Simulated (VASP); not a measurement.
These are LDA (Ceperley-Alder, Perdew-Zunger), VASP's LDA PAW potentials (set 64) (plane waves; VASP) values and carry that method's errors.

A VASP calculation is set up with these files.

KPOINTS:
```
Automatic mesh
0
Gamma
 5 5 7
```

**INCAR**
```
SIGMA = 0.05   # width (eV)
EDIFFG = -0.02
SYSTEM = ZnF2
ALGO = Normal   # blocked Davidson
LWAVE = .FALSE.
LREAL = .FALSE.
EDIFF = 1E-6
PSTRESS = 300
LASPH = .TRUE.
IBRION = 2   # conjugate gradients
ISIF = 3   # ions, shape and volume
ENCUT = 620
LCHARG = .FALSE.
LMAXMIX = 4   # l cut-off of mixed one-centre charges
NELM = 100   # most electronic steps
ISMEAR = 0   # Gaussian
NSW = 40   # most ionic steps
PREC = Accurate
```

**POSCAR**
```
ZnF2
1
    4.3364057916    -0.0000000000     0.0000000000
   -0.0000000000     4.3364057916     0.0000000000
    0.0000000000     0.0000000000     3.0193651683
Zn F
2 4
Direct
  0.0000000000   1.0000000000   0.0000000000
  0.5000000000   0.5000000000   0.5000000000
  0.3032741141   0.3032741141   0.0000000000
  0.8032741141   0.1967258859   0.5000000000
  0.1967258859   0.8032741141   0.5000000000
  0.6967258859   0.6967258859   1.0000000000
```

POTCAR, in this order: Zn F (LDA.64 set). Program: vasp_std.

Q: Predict the energy per atom (σ→0), band gap (on the k-mesh).

A: 
```
Item                              Result
------------------------  --------------
energy per atom (σ→0)     -4.371 eV/atom
band gap (on the k-mesh)         3.64 eV
```

**OSZICAR**
```
...
DAV:   9    -0.262236504771E+02    0.18356E-01   -0.90070E-02  2461   0.100E+01    0.255E-01
DAV:  10    -0.262256653746E+02   -0.20149E-02   -0.19824E-02  1635   0.112E+00    0.172E-01
DAV:  11    -0.262251297104E+02    0.53566E-03   -0.19145E-03  2466   0.114E+00    0.297E-02
DAV:  12    -0.262251786138E+02   -0.48903E-04   -0.48360E-04  1635   0.167E-01    0.185E-02
DAV:  13    -0.262251735405E+02    0.50733E-05   -0.95803E-06  1823   0.819E-02    0.115E-02
DAV:  14    -0.262251719771E+02    0.15634E-05   -0.57511E-06  1684   0.196E-02    0.392E-03
DAV:  15    -0.262251716681E+02    0.30904E-06   -0.40898E-07   975   0.239E-02
   1 F= -.15593877E+02 E0= -.15593877E+02  d E =-.155939E+02
```

The compound is ZnF2 in the rutile structure. It was relaxed first under an external pressure of 30 GPa. The tetragonal symmetry was kept, though real ZnF2 leaves the rutile structure well below this pressure. F and E0 in the last OSZICAR line are enthalpies: they include the pressure–volume term, which the energy per atom leaves out.
